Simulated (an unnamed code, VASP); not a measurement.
# MoSeS in two plane-wave programs, part 2 of 3

Aim: how closely do two programs agree when they are given the same cell, functional and k mesh? The cell is taken from a series of runs on this material, whose earlier steps may have relaxed, scaled, displaced or heated it; both programs get it as it stands.

VASP 6.6.1 and the unnamed code.

So far: The structure; the unnamed code: zone-centre phonons, PBEsol, pair 1.

### Step 3. VASP: zone-centre phonons, PBEsol, pair 1

Level of this step: PBEsol, no spin polarisation; plane waves and PAW (Mo_sv, S, Se) (VASP).

The same cell, functional and mesh now go to VASP, with its own data sets.

Lines of VASP's logs that name or quote its potential files are left out.

The input, INCAR:

```
SYSTEM = MoSeS
PREC = Accurate
ENCUT = 500
EDIFF = 1E-08
NELM = 120
ISMEAR = 0
SIGMA = 0.01
LREAL = .FALSE.
ALGO = Normal
GGA = PS
NBANDS = 19
LASPH = .TRUE.
LORBIT = 11
LWAVE = .FALSE.
LCHARG = .FALSE.
ISIF = 2
IBRION = 8
GGA_COMPAT = .FALSE.
EFERMI = MIDGAP
NELMDL = -8
KPAR = 2
```

The input, POSCAR:

```
MoSeS
1.0
    3.2031081881      0.0000000000      0.0000000000
   -1.6015540940      2.7462333314      0.0000000000
    0.0000000000      0.0000000000     30.4000000000
Mo S Se
1 1 1
Direct
    0.3328897052      0.6657794104      0.3297507463
    0.6669137027      0.3338274053      0.3800811082
    0.6668632588      0.3337265176      0.2737207770
```

The input, KPOINTS:

```
Automatic mesh
0
Gamma
12 12 1
0 0 0
```

The projector-augmented-wave data sets are Mo_sv, S and Se (PBE family, release 64).

Run with:

```
mpirun -np 2 vasp_std
```

Numbers of over 12 decimals in the logs are rounded to 6 here.

The program printed:

```text
[banner, memory and clock lines left out]
running    2 mpi-ranks, on    1 nodes
 distrk:  each k-point on    1 cores,    2 groups
 distr:  one band on    1 cores,    1 groups

 POSCAR found type information on POSCAR MoS Se
 POSCAR found :  3 types and       3 ions
|                                                                             |
|               ----> ADVICE to this user running VASP <----                  |
|                                                                             |
|     You enforced a specific xc type in the INCAR file but a different       |
|     [... a line on the potential file left out ...]
|     I HOPE YOU KNOW WHAT YOU ARE DOING!                                     |
|                                                                             |

 LDA part: xc-table for (Slater+PW92), standard interpolation
 POSCAR, INCAR and KPOINTS ok, starting setup
 FFT: planning ... GRIDC
 FFT: planning ... GRID_SOFT
 FFT: planning ... GRID
 WAVECAR not read
 entering main loop
       N       E                     dE             d eps       ncg     rms          rms(c)
DAV:   1     0.150590907830E+03    0.15059E+03   -0.12663E+04  2306   0.997E+02
DAV:   2    -0.108846250203E+02   -0.16148E+03   -0.15809E+03  2351   0.211E+02
DAV:   3    -0.235940966189E+02   -0.12709E+02   -0.12654E+02  2247   0.560E+01
DAV:   4    -0.237475025673E+02   -0.15341E+00   -0.15297E+00  2157   0.676E+00
DAV:   5    -0.237504024532E+02   -0.28999E-02   -0.28995E-02  2160   0.902E-01
DAV:   6    -0.237505038145E+02   -0.10136E-03   -0.10136E-03  2189   0.155E-01
DAV:   7    -0.237505082984E+02   -0.44839E-05   -0.44838E-05  2191   0.294E-02
DAV:   8    -0.237505085317E+02   -0.23337E-06   -0.23330E-06  2226   0.626E-03    0.228E+01
DAV:   9    -0.228347119636E+02    0.91580E+00   -0.83881E+00  1770   0.184E+01    0.733E+00
DAV:  10    -0.227015011124E+02    0.13321E+00   -0.48923E+00  1774   0.124E+01    0.567E+00
DAV:  11    -0.224840669292E+02    0.21743E+00   -0.12173E+00  1760   0.657E+00    0.128E+00
DAV:  12    -0.224807929712E+02    0.32740E-02   -0.44546E-02  1945   0.133E+00    0.746E-01
DAV:  13    -0.224781309716E+02    0.26620E-02   -0.12044E-02  1858   0.765E-01    0.141E-01
DAV:  14    -0.224779074817E+02    0.22349E-03   -0.99635E-04  2158   0.181E-01    0.619E-02
[...]
DAV:  24    -0.224786571603E+02   -0.78397E-05   -0.26934E-07  1767   0.139E-03    0.397E-04
DAV:  25    -0.224786590634E+02   -0.19031E-05   -0.24409E-08  1852   0.436E-04    0.272E-04
DAV:  26    -0.224786609177E+02   -0.18543E-05   -0.29855E-08  1678   0.484E-04    0.896E-05
DAV:  27    -0.224786616865E+02   -0.76873E-06   -0.83137E-09  1805   0.237E-04    0.144E-04
DAV:  28    -0.224786618800E+02   -0.19354E-06   -0.99594E-11  1494   0.117E-04    0.730E-05
DAV:  29    -0.224786619405E+02   -0.60488E-07    0.56052E-10  1261   0.767E-05    0.141E-05
DAV:  30    -0.224786619637E+02   -0.23236E-07    0.67862E-10  1181   0.393E-05    0.106E-05
DAV:  31    -0.224786619672E+02   -0.34574E-08    0.80074E-10  1144   0.157E-05
   1 F= -.22478662E+02 E0= -.22478662E+02  d E =0.000000E+00
 Linear response reoptimize wavefunctions to high precision
DAV:   1    -0.224786619682E+02   -0.10077E-08    0.79894E-10  1205   0.105E-05
DAV:   2    -0.224786619681E+02    0.58208E-10    0.80700E-10  1150   0.364E-06
 Linear response DOF=           9
 Linear response progress:
  Degree of freedom:   1/  9
       N       E                     dE             d eps       ncg     rms          rms(c)
RMM:   1    -0.770995001948E+00   -0.77100E+00    0.37625E+00  3029   0.206E+01
RMM:   2    -0.566291034344E+00    0.20470E+00   -0.29097E-01  4207   0.368E+00    0.178E-01
RMM:   3    -0.565321543010E+00    0.96949E-03   -0.71339E-03  5668   0.564E-01    0.959E-02
RMM:   4    -0.564230578275E+00    0.10910E-02    0.31326E-04  6488   0.179E-01    0.342E-02
RMM:   5    -0.564134518317E+00    0.96060E-04    0.27793E-04  6708   0.545E-02    0.632E-03
RMM:   6    -0.564223586877E+00   -0.89069E-04    0.21338E-04  6156   0.188E-02    0.204E-03
[...]
RMM:  14    -0.757403375729E+00   -0.10038E-06   -0.71806E-08  3321   0.778E-05    0.103E-05
RMM:  15    -0.757403431375E+00   -0.55646E-07   -0.37153E-08  3110   0.544E-05    0.479E-06
RMM:  16    -0.757403415685E+00    0.15690E-07   -0.12075E-08  3519   0.238E-05    0.344E-06
RMM:  17    -0.757403440473E+00   -0.24788E-07   -0.90244E-09  3079   0.284E-05    0.203E-06
RMM:  18    -0.757403436152E+00    0.43207E-08   -0.92633E-09  2973   0.155E-05    0.136E-06
 first order change of Fermi-energy  -0.10794E+01
 force on displaced ion       1 direction 3 :  -0.000  -0.030 -29.520
 Linear response progress:
  Degree of freedom:   4/  9
       N       E                     dE             d eps       ncg     rms          rms(c)
RMM:   1    -0.106930716425E+00   -0.10693E+00   -0.12809E-01  6948   0.175E+00
RMM:   2    -0.917672371486E-01    0.15163E-01   -0.12146E-02  4691   0.554E-01    0.127E-01
RMM:   3    -0.921287552728E-01   -0.36152E-03   -0.46593E-04  4768   0.124E-01    0.727E-02
RMM:   4    -0.923738463855E-01   -0.24509E-03   -0.71442E-05  4920   0.493E-02    0.141E-02
RMM:   5    -0.923546033152E-01    0.19243E-04   -0.40015E-06  5199   0.107E-02    0.592E-03
RMM:   6    -0.923352435604E-01    0.19360E-04   -0.22074E-07  5074   0.382E-03    0.199E-03
[...]
first order change of Fermi-energy  -0.14790E+00
 force on displaced ion       2 direction 2 :  -0.000 -10.013  -0.153
 Linear response progress:
  Degree of freedom:   6/  9
       N       E                     dE             d eps       ncg     rms          rms(c)
RMM:   1    -0.172618213936E+00   -0.17262E+00   -0.11109E-01  4086   0.185E+00
RMM:   2    -0.155826822713E+00    0.16791E-01   -0.14513E-02  2766   0.590E-01    0.357E-01
RMM:   3    -0.155943362510E+00   -0.11654E-03   -0.11127E-03  2624   0.182E-01    0.265E-01
RMM:   4    -0.156165857097E+00   -0.22249E-03   -0.51379E-04  2521   0.130E-01    0.665E-02
RMM:   5    -0.156068926162E+00    0.96931E-04   -0.23506E-04  2483   0.932E-02    0.288E-02
RMM:   6    -0.156085300016E+00   -0.16374E-04   -0.13237E-05  2725   0.222E-02    0.699E-03
RMM:   7    -0.156087817364E+00   -0.25173E-05   -0.11226E-06  2964   0.587E-03    0.306E-03
RMM:   8    -0.156091264512E+00   -0.34471E-05   -0.13314E-07  2915   0.144E-03    0.120E-03
RMM:   9    -0.156094009923E+00   -0.27454E-05   -0.23940E-08  2684   0.885E-04    0.702E-04
RMM:  10    -0.156096757946E+00   -0.27480E-05   -0.17286E-08  2927   0.422E-04    0.174E-04
RMM:  11    -0.156098263503E+00   -0.15056E-05   -0.17003E-08  2771   0.356E-04    0.132E-04
RMM:  12    -0.156100339729E+00   -0.20762E-05   -0.54612E-09  2837   0.289E-04    0.784E-05
RMM:  13    -0.156101041845E+00   -0.70212E-06   -0.28203E-08  2910   0.129E-04    0.365E-05
RMM:  14    -0.156101265613E+00   -0.22377E-06   -0.59801E-09  2945   0.942E-05    0.210E-05
RMM:  15    -0.156101228961E+00    0.36653E-07   -0.47217E-08  3167   0.764E-05    0.159E-05
RMM:  16    -0.156101294127E+00   -0.65166E-07   -0.41419E-08  3010   0.331E-05    0.815E-06
RMM:  17    -0.156101294335E+00   -0.20784E-09   -0.12066E-08  2967   0.312E-05    0.719E-06
 first order change of Fermi-energy   0.42789E+00
 force on displaced ion       2 direction 3 :  -0.000  -0.154 -17.019
 Linear response progress:
  Degree of freedom:   7/  9
       N       E                     dE             d eps       ncg     rms          rms(c)
RMM:   1    -0.739986240024E-01   -0.73999E-01   -0.22447E-02  6927   0.125E+00
RMM:   2    -0.677083823019E-01    0.62902E-02   -0.67340E-03  4697   0.369E-01    0.868E-02
RMM:   3    -0.678569867683E-01   -0.14860E-03   -0.57266E-04  4928   0.777E-02    0.520E-02
RMM:   4    -0.680104919953E-01   -0.15351E-03   -0.69469E-05  4895   0.420E-02    0.642E-03
RMM:   5    -0.679880875688E-01    0.22404E-04   -0.59986E-06  5167   0.963E-03    0.219E-03
RMM:   6    -0.679840328064E-01    0.40548E-05   -0.23324E-07  5402   0.283E-03    0.659E-04
RMM:   7    -0.679859562187E-01   -0.19234E-05    0.68539E-08  5030   0.654E-04    0.192E-04
RMM:   8    -0.679863341060E-01   -0.37789E-06   -0.83571E-09  5020   0.248E-04    0.633E-05
RMM:   9    -0.679864161308E-01   -0.82025E-07   -0.58871E-09  5381   0.894E-05    0.283E-05
RMM:  10    -0.679864365191E-01   -0.20388E-07   -0.54020E-09  5168   0.336E-05    0.520E-06
RMM:  11    -0.679864542429E-01   -0.17724E-07   -0.20552E-09  5495   0.103E-05    0.221E-06
RMM:  12    -0.679864614645E-01   -0.72217E-08    0.88243E-11  4695   0.449E-06    0.614E-07
 first order change of Fermi-energy  -0.19962E-03
 force on displaced ion       3 direction 1 :  -8.757  -0.001   0.001
 Linear response progress:
  Degree of freedom:   8/  9
       N       E                     dE             d eps       ncg     rms          rms(c)
RMM:   1    -0.735403270842E-01   -0.73540E-01   -0.22529E-02  3972   0.125E+00
RMM:   2    -0.673344190464E-01    0.62059E-02   -0.68438E-03  2704   0.368E-01    0.865E-02
RMM:   3    -0.674783740374E-01   -0.14395E-03   -0.65152E-04  2835   0.782E-02    0.519E-02
RMM:   4    -0.676317088291E-01   -0.15333E-03   -0.73084E-05  2846   0.423E-02    0.660E-03
RMM:   5    -0.676122537719E-01    0.19455E-04   -0.81852E-06  2853   0.103E-02    0.347E-03
RMM:   6    -0.676069877315E-01    0.52660E-05   -0.74307E-07  2790   0.458E-03    0.120E-03
RMM:   7    -0.676068290010E-01    0.15873E-06   -0.89847E-08  3014   0.156E-03    0.480E-04
RMM:   8    -0.676090557975E-01   -0.22268E-05   -0.46083E-08  3018   0.532E-04    0.126E-04
RMM:   9    -0.676091075066E-01   -0.51709E-07   -0.59095E-09  3074   0.132E-04    0.333E-05
RMM:  10    -0.676090465385E-01    0.60968E-07    0.13965E-08  3119   0.393E-05    0.143E-05
RMM:  11    -0.676090476964E-01   -0.11579E-08   -0.34196E-10  2939   0.193E-05    0.374E-06
 first order change of Fermi-energy  -0.14923E+00
 force on displaced ion       3 direction 2 :  -0.000  -8.839   0.128
 Linear response progress:
  Degree of freedom:   9/  9
       N       E                     dE             d eps       ncg     rms          rms(c)
RMM:   1    -0.142426234576E+00   -0.14243E+00   -0.88440E-03  4142   0.139E+00
RMM:   2    -0.133062095756E+00    0.93641E-02   -0.76055E-03  2743   0.392E-01    0.263E-01
RMM:   3    -0.132998780773E+00    0.63315E-04   -0.89774E-04  2636   0.134E-01    0.216E-01
RMM:   4    -0.133105719256E+00   -0.10694E-03   -0.36441E-04  2564   0.110E-01    0.539E-02
RMM:   5    -0.133063174806E+00    0.42544E-04   -0.12318E-04  2502   0.695E-02    0.117E-02
RMM:   6    -0.133063844077E+00   -0.66927E-06   -0.77312E-06  2959   0.154E-02    0.541E-03
RMM:   7    -0.133062894200E+00    0.94988E-06   -0.11852E-06  2701   0.584E-03    0.196E-03
RMM:   8    -0.133066181841E+00   -0.32876E-05   -0.25913E-07  2707   0.221E-03    0.783E-04
RMM:   9    -0.133071511140E+00   -0.53293E-05   -0.13967E-07  2903   0.100E-03    0.248E-04
RMM:  10    -0.133073606600E+00   -0.20955E-05   -0.18165E-07  2849   0.437E-04    0.182E-04
RMM:  11    -0.133078395803E+00   -0.47892E-05   -0.27793E-07  2951   0.709E-04    0.176E-04
RMM:  12    -0.133079062699E+00   -0.66690E-06   -0.33820E-07  2940   0.311E-04    0.522E-05
RMM:  13    -0.133079459566E+00   -0.39687E-06   -0.15679E-07  2993   0.171E-04    0.495E-05
RMM:  14    -0.133079532664E+00   -0.73098E-07   -0.20113E-07  3052   0.135E-04    0.181E-05
RMM:  15    -0.133079548773E+00   -0.16108E-07   -0.15824E-07  3177   0.899E-05    0.124E-05
RMM:  16    -0.133079558808E+00   -0.10036E-07   -0.79072E-08  3037   0.562E-05    0.711E-06
RMM:  17    -0.133079593768E+00   -0.34959E-07   -0.54989E-08  2980   0.260E-05    0.723E-06
RMM:  18    -0.133079601797E+00   -0.80294E-08   -0.10844E-08  2958   0.198E-05    0.245E-06
 first order change of Fermi-energy   0.65146E+00
 force on displaced ion       3 direction 3 :   0.000   0.128 -15.908
 Linear response finished
```

Parts of OUTCAR (step 3):

```text
ion  position               nearest neighbor table
   1  0.333  0.666  0.330-   2 2.39   2 2.40   2 2.40   3 2.50   3 2.51   3 2.51
   2  0.667  0.334  0.380-   1 2.39   1 2.40   1 2.40
   3  0.667  0.334  0.274-   1 2.50   1 2.51   1 2.51

  LATTYP: Found a base centered orthorhombic cell.
 ALAT       =     3.2031081881
 B/A-ratio  =     1.7147302995
 C/A-ratio  =     9.4907815206

 Subroutine GETGRP returns: Found  2 space group operations
 (whereof  2 operations were pure point group operations)

The static configuration has the point symmetry C_1h.

 Found     43 irreducible k-points:

   k-points           NKPTS =     43   k-points in BZ     NKDIM =     43   number of bands    NBANDS=     19

   dimension x,y,z NGX =    24 NGY =   24 NGZ =  224
   dimension x,y,z NGXF=    48 NGYF=   48 NGZF=  448

   ENCUT  =  500.0 eV  36.75 Ry    6.06 a.u.   5.84  5.80 55.43*2*pi/ulx,y,z

   NELECT =      26.0000    total number of electrons

 k-points in reciprocal lattice and weights: Automatic mesh
   0.00000000  0.00000000  0.00000000       0.007
   0.08333333  0.00000000  0.00000000       0.028
   0.16666667  0.00000000  0.00000000       0.028
   0.25000000 -0.00000000  0.00000000       0.028
   0.33333333  0.00000000  0.00000000       0.028
   0.41666667 -0.00000000  0.00000000       0.028
   0.50000000 -0.00000000  0.00000000       0.014
   0.00000000  0.08333333  0.00000000       0.014
   0.08333333  0.08333333  0.00000000       0.028
[...]
0.16666667  0.41666667  0.00000000       0.014
   0.00000000  0.50000000  0.00000000       0.007

 average (electrostatic) potential at core
       1 -84.3021       2 -94.3049       3 -60.9982

  Total        0.2194740      0.7955504      0.0732156      0.0000000     -0.0010406     -0.0000000
  in kB        1.3149557      4.7664567      0.4386634      0.0000000     -0.0062349     -0.0000000
  external PRESSURE =       2.1733586 kB  Pullay stress =       0.0000000 kB

  energy-cutoff  :      500.00
  volume of cell :      267.41
      direct lattice vectors                 reciprocal lattice vectors
     3.203108188  0.000000000  0.000000000     0.312196761  0.182067559  0.000000000
    -1.601554094  2.746233331  0.000000000     0.000000000  0.364135119  0.000000000
     0.000000000  0.000000000 30.400000000     0.000000000  0.000000000  0.032894737

 POSITION                                       TOTAL-FORCE (eV/Angst)
 -----------------------------------------------------------------------------------
      0.00000      1.82839     10.02442        -0.000000     -0.000328      0.046401
      1.60155      0.91677     11.55447        -0.000000     -0.000133      0.003358
      1.60155      0.91649      8.32111         0.000000      0.000461     -0.049759
 -----------------------------------------------------------------------------------
    total drift:                               -0.000000     -0.000175     -0.000013

 Eigenvectors and eigenvalues of the dynamical matrix
 ----------------------------------------------------

   1 f  =   13.313924 THz    83.653853 2PiTHz  444.104706 cm-1    55.061941 meV
             X         Y         Z           dx          dy          dz
      0.000000  1.828386 10.024423    -0.000000   -0.010561   -0.581401
      1.601554  0.916768 11.554466     0.000000    0.018499    0.803021
      1.601554  0.916491  8.321112     0.000000   -0.000083    0.129139

   2 f  =   10.719342 THz    67.351613 2PiTHz  357.558766 cm-1    44.331617 meV
             X         Y         Z           dx          dy          dz
      0.000000  1.828386 10.024423    -0.000000   -0.622176    0.017729
      1.601554  0.916768 11.554466     0.000000    0.755122   -0.010661
      1.601554  0.916491  8.321112     0.000000    0.205175   -0.012803

   3 f  =   10.654729 THz    66.945639 2PiTHz  355.403514 cm-1    44.064400 meV
             X         Y         Z           dx          dy          dz
      0.000000  1.828386 10.024423    -0.622016    0.000000   -0.000000
      1.601554  0.916768 11.554466     0.755803   -0.000000    0.000000
      1.601554  0.916491  8.321112     0.204593   -0.000000    0.000000

   4 f  =    8.770667 THz    55.107725 2PiTHz  292.557953 cm-1    36.272547 meV
             X         Y         Z           dx          dy          dz
      0.000000  1.828386 10.024423    -0.000000    0.003608    0.445142
      1.601554  0.916768 11.554466     0.000000   -0.016090    0.447417
      1.601554  0.916491  8.321112     0.000000    0.006552   -0.775469

   5 f  =    6.249325 THz    39.265665 2PiTHz  208.455034 cm-1    25.845119 meV
             X         Y         Z           dx          dy          dz
      0.000000  1.828386 10.024423    -0.000000   -0.385792   -0.008647
      1.601554  0.916768 11.554466    -0.000000   -0.523827   -0.000807
      1.601554  0.916491  8.321112     0.000000    0.759337    0.010060

   6 f  =    6.224246 THz    39.108092 2PiTHz  207.618504 cm-1    25.741402 meV
             X         Y         Z           dx          dy          dz
      0.000000  1.828386 10.024423     0.386140   -0.000000   -0.000000
      1.601554  0.916768 11.554466     0.523401   -0.000000   -0.000000
      1.601554  0.916491  8.321112    -0.759570    0.000000    0.000000

   7 f/i=    0.001780 THz     0.011184 2PiTHz    0.059376 cm-1     0.007362 meV
             X         Y         Z           dx          dy          dz
      0.000000  1.828386 10.024423     0.000000    0.063996   -0.677755
      1.601554  0.916768 11.554466     0.000000    0.036922   -0.391794
      1.601554  0.916491  8.321112     0.000000    0.057999   -0.615080

   8 f/i=    0.004193 THz     0.026344 2PiTHz    0.139858 cm-1     0.017340 meV
             X         Y         Z           dx          dy          dz
      0.000000  1.828386 10.024423     0.681169   -0.000000   -0.000000
      1.601554  0.916768 11.554466     0.393463   -0.000000   -0.000000
      1.601554  0.916491  8.321112     0.617410   -0.000000   -0.000000

   9 f/i=    0.004221 THz     0.026524 2PiTHz    0.140813 cm-1     0.017459 meV
             X         Y         Z           dx          dy          dz
      0.000000  1.828386 10.024423    -0.000000   -0.678117   -0.063886
      1.601554  0.916768 11.554466    -0.000000   -0.391704   -0.036859
      1.601554  0.916491  8.321112    -0.000000   -0.614738   -0.058161

 ELASTIC MODULI CONTR FROM IONIC RELAXATION (kBar)
 Direction    XX          YY          ZZ          XY          YZ          ZX
 --------------------------------------------------------------------------------
 XX         -88.7084    -59.1619   -206.1862     -0.0000      2.5366      0.0000
 YY         -59.1619    -86.8269   -202.1135     -0.0000     -2.7421     -0.0000
 ZZ        -206.1862   -202.1135   -567.3869     -0.0000      0.1311      0.0000
 XY          -0.0000     -0.0000     -0.0000    -10.8716     -0.0000      3.7025
 YZ           2.5366     -2.7421      0.1311     -0.0000   -292.1502     -0.0000
 ZX           0.0000     -0.0000      0.0000      3.7025     -0.0000   -252.4085
 --------------------------------------------------------------------------------
```

### Step 4. Comparison

Known differences besides the potentials themselves: fixed occupations in the unnamed code, narrow Gaussian smearing in VASP; the unnamed code cuts the interaction across the vacuum, VASP repeats the sheet without a dipole correction; the data sets hold 36 valence electrons in the unnamed code (on its PAW soft_1 files) and 26 in VASP; the cutoff is 420 eV in the unnamed code and 500 eV in VASP; the unnamed code makes its cores anew for this functional, VASP keeps those of its PBE data sets. Total energies have different zeros and are not compared.

The two programs side by side:

```tsv
quantity	unnamed code	VASP	difference
optical mode 1 (cm⁻¹)	207.2	207.6	-0.22 %
optical mode 2 (cm⁻¹)	208.0	208.5	-0.22 %
optical mode 3 (cm⁻¹)	291.4	292.6	-0.41 %
optical mode 4 (cm⁻¹)	355.6	355.4	+0.06 %
optical mode 5 (cm⁻¹)	357.8	357.6	+0.06 %
optical mode 6 (cm⁻¹)	444.1	444.1	-0.01 %
```

Modes are paired by rising frequency, not by their patterns, so a pair may set unlike modes beside each other; they are those without the splitting of longitudinal modes. Where the cell holds vacuum, a pressure given here is an average over it and none of the material.

[end of part 2 of 3]

[Lines on the potential files, build, host, timing and source positions are cut from VASP's logs without a mark.]

[Logs are printed without paths, hosts, clocks, repeated set-up lines and the standing remarks that a program may print on its own settings, such as how far it seeks lower states.]

[Hosts, paths, dates, database ids (printed as entryN), source tags and the programs' standing remarks are cut or masked in the printed files.]

[VASP runs that did not converge can be left out without a line of their own.]
